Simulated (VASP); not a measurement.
NbO2 (relaxed from the beta-tridymite structure, space group P6_3/mmc): computed properties

These are PBEsol GGA, VASP's PBE PAW potentials (set 64) (plane waves; VASP) values and carry that method's errors.

| Quantity | Result |
|---|---|
| space group | P6_3/mmc (194) |
| cell | a = b = 6.175 Å, c = 10.185 Å, α = β = 90.00°, γ = 120.00° |
| volume per atom | 28.03 Å³/atom |
| band gap (on the k-mesh) | none (metal, semimetal or under 0.01 eV) |
| density | 2.47 g/cm³ |

```xyz
12
Lattice="6.1753 0.0000 0.0000 -3.0876 5.3479 0.0000 0.0000 0.0000 10.1847" Properties=species:S:1:pos:R:3 pbc="T T T"
Nb     0.0000     3.5653     0.6477
Nb     3.0876     1.7826     5.7400
Nb     3.0876     1.7826     9.5370
Nb     0.0000     3.5653     4.4447
O      0.0000     3.5653     2.5462
O      3.0876     1.7826     7.6385
O      3.0876     0.0000     0.0000
O      1.5438     2.6740     5.0923
O     -1.5438     2.6740     0.0000
O      3.0876     0.0000     5.0923
O      1.5438     2.6740     0.0000
O     -1.5438     2.6740     5.0923
```

The structure was generated: NbO2 was put into the beta-tridymite type (P6_3/mmc), which need not be its known phase. It was relaxed first, which changed the volume by +17 %. Symmetry was kept, so distortions that lower it aren't found. No magnetic moments were set: with one d electron per Nb, a magnetic state could lie lower and change the band gap.
